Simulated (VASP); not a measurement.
# YSn3 (P1) in VASP: single point with r2SCAN

Aim: the single point of YSn3 with r2SCAN.

Everything below comes from runs of VASP 6.6.1. Logs are shortened: lines on timing, memory, paths and dates and some standing lists are left out, and cuts for length are marked.

### Step 1. The cell of the first run

The typed cell holds 4 atoms: a = 4.741 Å, b = 4.737 Å, c = 4.736 Å, α = 89.40°, β = 89.55°, γ = 90.04°.

### Step 2. Single point, r2SCAN

POSCAR

```
YSn3
1.0
    4.7410950600     -0.0016457600      0.0187253000
   -0.0016457600      4.7369166600      0.0249894000
    0.0187253000      0.0249894000      4.7361487700
Y Sn
1 3
Direct
    0.9997480000      0.0069280000      0.0235290000
    0.9684860000      0.4948820000      0.5216760000
    0.4867530000      0.0153670000      0.4936890000
    0.5011670000      0.4847550000      0.9775560000
```

INCAR.step1

```
  PREC = Accurate
  ENCUT = 550
  ISMEAR = -1
  SIGMA = 0.1
  LREAL = False
  LASPH = True
  NELM = 120
  NBANDS = 34
  GGA = PE
  ALGO = Normal
  EDIFF = 1E-5
  LWAVE = True
  LCHARG = False
  GGA_COMPAT = False
```

INCAR.step2

```
  PREC = Accurate
  ENCUT = 550
  EDIFF = 1E-6
  ISMEAR = -1
  SIGMA = 0.1
  LREAL = False
  LASPH = True
  NELM = 120
  ALGO = Normal
  ISIF = 2
  LWAVE = False
  LCHARG = False
  METAGGA = R2SCAN
  LMIXTAU = True
  NBANDS = 34
  ISTART = 1
  GGA_COMPAT = False
```

KPOINTS

```
Automatic mesh
0
Gamma
  4 4 4
  0.5 0.5 0
```

Potentials or basis: VASP PAW PBE potentials, release 64 (Y_sv, Sn_d).

Command:

```console
$ cat potpaw_PBE.64/Y_sv/POTCAR potpaw_PBE.64/Sn_d/POTCAR > POTCAR
$ cp INCAR.step1 INCAR
$ mpirun -np 1 vasp_std > vasp.out
$ cp INCAR.step2 INCAR
$ mpirun -np 1 vasp_std > vasp.out
```

OUTCAR:

```text
PREC = Accurate
   ENCUT = 550
   EDIFF = 1E-6
   ISMEAR = -1
   LREAL = False
   LASPH = True
   NELM = 120
   ISIF = 2
   METAGGA = R2SCAN
   ISTART = 1

 ion  position               nearest neighbor table
   1  1.000  0.007  0.024-   3 3.22   4 3.28   3 3.29   4 3.29   2 3.30   2 3.32   2 3.37   3 3.40
                             2 3.42   4 3.43   4 3.44   3 3.51
   2  0.968  0.495  0.522-   4 3.08   3 3.22   1 3.30   1 3.32   4 3.34   3 3.35   3 3.36   1 3.37
                             4 3.41   1 3.42   3 3.48   4 3.59
   3  0.487  0.015  0.494-   4 3.21   1 3.22   2 3.22   1 3.29   4 3.29   2 3.35   2 3.36   4 3.38
                             1 3.40   2 3.48   1 3.51   4 3.52
   4  0.501  0.485  0.978-   2 3.08   3 3.21   1 3.28   1 3.29   3 3.29   2 3.34   3 3.38   2 3.41
                             1 3.43   1 3.44   3 3.52   2 3.59

  LATTYP: Found a triclinic cell.
 ALAT       =     4.7369828607
 B/A-ratio  =     1.4153096159
 C/A-ratio  =     1.7427007864
 COS(alpha) =     0.0003603438
 COS(beta)  =     0.5794879416
 COS(gamma) =     0.7070356110

  Lattice vectors:

 A1 = (  -0.0016457600,   4.7369166600,   0.0249894000)
 A2 = (  -4.7427408200,   4.7385624200,   0.0062641000)
 A3 = (   4.7581746000,   4.7602603000,   4.7798634700)

Analysis of symmetry for initial positions (statically):
=====================================================================
 Subroutine PRICEL returns:
 Original cell was already a primitive cell.

 Routine SETGRP: Setting up the symmetry group for a
 triclinic supercell.

 Subroutine GETGRP returns: Found  1 space group operations
 (whereof  1 operations were pure point group operations)
 out of a pool of  2 trial point group operations.

The static configuration has the point symmetry C_1 .

Analysis of symmetry for dynamics (positions and initial velocities):
=====================================================================
 Subroutine PRICEL returns:
 Original cell was already a primitive cell.

 Routine SETGRP: Setting up the symmetry group for a
 triclinic supercell.

 Subroutine GETGRP returns: Found  1 space group operations
 (whereof  1 operations were pure point group operations)
 out of a pool of  2 trial point group operations.

The dynamic configuration has the point symmetry C_1 .

 Subroutine INISYM returns: Found  1 space group operations
 (whereof  1 operations are pure point group operations),
 and found     1 'primitive' translations

----------------------------------------------------------------------------------------

                                     Primitive cell

  volume of cell :     106.3606

  direct lattice vectors                    reciprocal lattice vectors
     4.741095060 -0.001645760  0.018725300     0.210925058  0.000077684 -0.000834344
    -0.001645760  4.736916660  0.024989400     0.000077684  0.211113693 -0.001114209
     0.018725300  0.024989400  4.736148770    -0.000834344 -0.001114209  0.211151194

  length of vectors
     4.741132324  4.736982861  4.736251712     0.210926723  0.211116648  0.211155782

  position of ions in fractional coordinates (direct lattice)
     0.999748000  0.006928000  0.023529000
     0.968486000  0.494882000  0.521676000
     0.486753000  0.015367000  0.493689000
     0.501167000  0.484755000  0.977556000

  ion indices of the primitive-cell ions
   primitive index   ion index
                 1           1
                 2           2
                 3           3
                 4           4

----------------------------------------------------------------------------------------

 KPOINTS: Automatic mesh

Automatic generation of k-mesh.
 Grid dimensions read from file:
 generate k-points for:    4    4    4

 Generating k-lattice:

  Cartesian coordinates                     Fractional coordinates (reciprocal lattice)
     0.052731265  0.000019421 -0.000208586     0.250000000 -0.000000000  0.000000000
     0.000019421  0.052778423 -0.000278552     0.000000000  0.250000000  0.000000000
    -0.000208586 -0.000278552  0.052787798     0.000000000  0.000000000  0.250000000

  Length of vectors
     0.052731681  0.052779162  0.052788945

  Shift w.r.t. Gamma in fractional coordinates (k-lattice)
     0.500000000  0.500000000  0.000000000

 Subroutine IBZKPT returns following result:
 ===========================================

 Found     32 irreducible k-points:

 Following reciprocal coordinates:
            Coordinates               Weight
  0.125000  0.125000 -0.000000      2.000000
  0.375000  0.125000  0.000000      2.000000
 -0.375000  0.125000  0.000000      2.000000
 -0.125000  0.125000  0.000000      2.000000
  0.125000  0.375000  0.000000      2.000000
  0.375000  0.375000  0.000000      2.000000
[... 16 lines left out ...]
 -0.375000 -0.125000  0.250000      2.000000
 -0.125000 -0.125000  0.250000      2.000000
 [... further k-points ...]
   k-points           NKPTS =     32   k-points in BZ     NKDIM =     32   number of bands    NBANDS=     34
   number of dos      NEDOS =    301   number of ions     NIONS =      4
   total plane-waves  NPLWV =  46656
   dimension x,y,z NGX =    36 NGY =   36 NGZ =   36
   dimension x,y,z NGXF=    72 NGYF=   72 NGZF=   72
   ions per type =               1   3
   NGX,Y,Z   is equivalent  to a cutoff of  12.62, 12.63, 12.64 a.u.
   NGXF,Y,Z  is equivalent  to a cutoff of  25.25, 25.27, 25.27 a.u.
 SYSTEM =  unknown system
   PREC   = accura    normal or accurate (medium, high low for compatibility)
   ISTART =      1    job   : 0-new  1-cont  2-samecut
   ICHARG =      0    charge: 1-file 2-atom 10-const
   ISPIN  =      1    spin polarized calculation?
   LNONCOLLINEAR =      F non collinear calculations
   LSORBIT =      F    spin-orbit coupling
   LASPH  =      T    aspherical Exc in radial PAW
   ENCUT  =  550.0 eV  40.42 Ry    6.36 a.u.   9.07  9.06  9.06*2*pi/ulx,y,z
   NELM   =    120;   NELMIN=  2; NELMDL=  0     # of ELM steps
   EDIFF  = 0.1E-05   stopping-criterion for ELM
   LREAL  =      F    real-space projection
   EDIFFG = 0.1E-04   stopping-criterion for IOM
   NSW    =      0    number of steps for IOM
   IBRION =     -1    ionic relax: 0-MD 1-quasi-New 2-CG
   NFREE  =      0    steps in history (QN), initial steepest desc. (CG)
   ISIF   =      2    stress and relaxation
   ISYM   =      2    0-nonsym 1-usesym 2-fastsym
   POTIM  = 0.5000    time-step for ionic-motion
   TEBEG  =    0.0;   TEEND  =   0.0 temperature during run
   PSTRESS=    0.0 pullay stress
   NELECT =      53.0000    total number of electrons
   NUPDOWN=      -1.0000    fix difference up-down
   EMIN   =  10.00;   EMAX   =-10.00  energy-range for DOS
   EFERMI =   0.00;   METHOD = LEGACY
   ISMEAR =    -1;   SIGMA  =   0.10  broadening in eV -4-tet -1-fermi 0-gaus
   EFERMI_NEDOS =   21; number of points for ismear=-14 and -15
   IALGO  =     38    algorithm
   IMIX   =      4    mixing-type and parameters
     AMIX     =   0.40;   BMIX     =  1.00
     AMIX_MAG =   1.60;   BMIX_MAG =  1.00
  volume/ion in A,a.u.               =      26.59       179.44
  Fermi-wavevector in a.u.,A,eV,Ry     =   1.297896  2.452668 22.919472  1.684534
  Thomas-Fermi vector in A             =   2.429259
   LORBIT       =      0    0 simple, 1 ext, 2 COOP (PROOUT), +10 PAW based schemes
   METAGGA = R2SCAN    functional components
   LHFCALC =     F    Hartree Fock is set to
   AEXX    =    0.0000 exact exchange contribution
   IVDW    =     0    specifies the selected vdW correction
   LEPSILON=     F    determine dielectric tensor
   LRPA    =     F    only Hartree local field effects (RPA)
 non-spin polarized calculation
  energy-cutoff  :      550.00
  volume of cell :      106.36
 maximum number of plane-waves:      3129
   NGX = 19   NGY = 19   NGZ = 19

 number of electron      53.0000003 magnetization

 Free energy of the ion-electron system (eV)
  ---------------------------------------------------
  ext. energy  EPLUGINS =         0.00000000
  ---------------------------------------------------
  free energy    TOTEN  =       -96.13226880 eV

  energy without entropy =      -96.07403611  energy(sigma->0) =      -96.10315245

 E-fermi :   7.6517     XC(G=0): -11.2576

 val. band max:        7.6324926055   @ k =  -0.1250  -0.3750   0.2500
 cond. band min:       7.6910714583   @ k =   0.1250   0.3750   0.0000
 fundamental gap:      0.0585788528
 Fermi energy:         7.6517016053

 k-point     1 :       0.1250    0.1250   -0.0000
  band No.  band energies     occupation
      1     -37.4673      2.00000
      2     -16.8130      2.00000
      3     -16.8081      2.00000
      4     -16.7950      2.00000
      5     -14.7029      2.00000
      6     -14.6928      2.00000
[... 26 lines left out ...]
     33      10.8633      0.00000
     34      11.0310      0.00000

 k-point     2 :       0.3750    0.1250    0.0000
  band No.  band energies     occupation
      1     -37.4669      2.00000
      2     -16.8324      2.00000
      3     -16.8144      2.00000
      4     -16.8028      2.00000
      5     -14.6864      2.00000
      6     -14.6540      2.00000
[... 26 lines left out ...]
     33      10.8902      0.00000
     34      12.0031      0.00000

 k-point     3 :      -0.3750    0.1250    0.0000
  band No.  band energies     occupation
      1     -37.4669      2.00000
      2     -16.8325      2.00000
      3     -16.8145      2.00000
      4     -16.8025      2.00000
      5     -14.6868      2.00000
      6     -14.6554      2.00000
[... 26 lines left out ...]
     33      10.8945      0.00000
     34      12.0613      0.00000

 k-point     4 :      -0.1250    0.1250    0.0000
  band No.  band energies     occupation
      1     -37.4673      2.00000
      2     -16.8128      2.00000
      3     -16.8087      2.00000
      4     -16.7946      2.00000
      5     -14.7035      2.00000
      6     -14.6936      2.00000
[... 26 lines left out ...]
     33      10.8948      0.00000
     34      11.0988      0.00000

 k-point     5 :       0.1250    0.3750    0.0000
  band No.  band energies     occupation
      1     -37.4669      2.00000
      2     -16.8318      2.00000
      3     -16.8164      2.00000
      4     -16.8018      2.00000
      5     -14.6961      2.00000
      6     -14.6472      2.00000
[... 621 lines left out ...]
 k-point    22 :       0.3750   -0.1250    0.2500
  band No.  band energies     occupation
      1     -37.4666      2.00000
      2     -16.8321      2.00000
      3     -16.8170      2.00000
      4     -16.8089      2.00000
      5     -14.6724      2.00000
      6     -14.6535      2.00000
[... 26 lines left out ...]
     33      11.4465      0.00000
     34      12.2215      0.00000

 k-point    23 :      -0.3750   -0.1250    0.2500
  band No.  band energies     occupation
      1     -37.4666      2.00000
      2     -16.8291      2.00000
      3     -16.8176      2.00000
      4     -16.8120      2.00000
      5     -14.6628      2.00000
      6     -14.6427      2.00000
[... 26 lines left out ...]
     33      11.3491      0.00000
     34      12.2508      0.00000

 k-point    24 :      -0.1250   -0.1250    0.2500
  band No.  band energies     occupation
      1     -37.4670      2.00000
      2     -16.8157      2.00000
      3     -16.8135      2.00000
      4     -16.8096      2.00000
      5     -14.6817      2.00000
      6     -14.6695      2.00000
[... 26 lines left out ...]
     33      10.9998      0.00000
     34      11.5540      0.00000

 [... further k-points ...]

------------------------ aborting loop because EDIFF is reached ----------------------------------------

  FORCE on cell =-STRESS in cart. coord.  units (eV):
  Direction    XX          YY          ZZ          XY          YZ          ZX
  --------------------------------------------------------------------------------------
  -------------------------------------------------------------------------------------
  Total       -0.5625995     -0.9354821     -0.6334789      0.0196643     -0.1879348     -0.0552023
  in kB       -8.4747931    -14.0917605     -9.5424944      0.2962164     -2.8309815     -0.8315466
  external PRESSURE =     -10.7030160 kB  Pullay stress =       0.0000000 kB

 VOLUME and BASIS-vectors are now :
 -----------------------------------------------------------------------------
  energy-cutoff  :      550.00
  volume of cell :      106.36
      direct lattice vectors                 reciprocal lattice vectors
     4.741095060 -0.001645760  0.018725300     0.210925058  0.000077684 -0.000834344
    -0.001645760  4.736916660  0.024989400     0.000077684  0.211113693 -0.001114209
     0.018725300  0.024989400  4.736148770    -0.000834344 -0.001114209  0.211151194

 POSITION                                       TOTAL-FORCE (eV/Angst)
 -----------------------------------------------------------------------------------
      4.74033      0.03176      0.13033         0.000190     -0.390153     -0.187178
      4.60064      2.35566      2.50124         0.197725      0.225139     -0.289917
      2.31696      0.08433      2.34768         0.057361     -0.246807      0.302821
      2.39359      2.31985      4.65135        -0.255276      0.411822      0.174274
 -----------------------------------------------------------------------------------
    total drift:                               -0.001434      0.000545      0.000512

  FREE ENERGIE OF THE ION-ELECTRON SYSTEM (eV)
  ---------------------------------------------------
  free  energy   TOTEN  =       -96.1322688009 eV

  energy  without entropy=      -96.0740361086  energy(sigma->0) =      -96.10315245
```

Run time: 9.6 min. Hardware: 1 thread of Intel Xeon 8259CL, shared host; peak memory 0.29 GiB.

Results:

| Quantity | Value |
| --- | --- |
| Free energy | -96.1323 eV |
| Pressure | -1.1 GPa |
| Largest force | 0.515 eV/Å |
| Band gap on the k mesh | zero (an odd number of electrons rules out a gap without spin polarisation) |

Forces in eV/Å, atoms in the order of the input:
```
Y    0.000 -0.390 -0.187
Sn   0.198  0.225 -0.290
Sn   0.057 -0.247  0.303
Sn  -0.255  0.412  0.174
```

Caveat: the PAW data sets were made with another functional, which shifts forces and pressure a little; spin-orbit coupling is left out, which moves the levels of the heavy elements.

The gap in the log of VASP goes by the Fermi energy; the results here count the filled bands.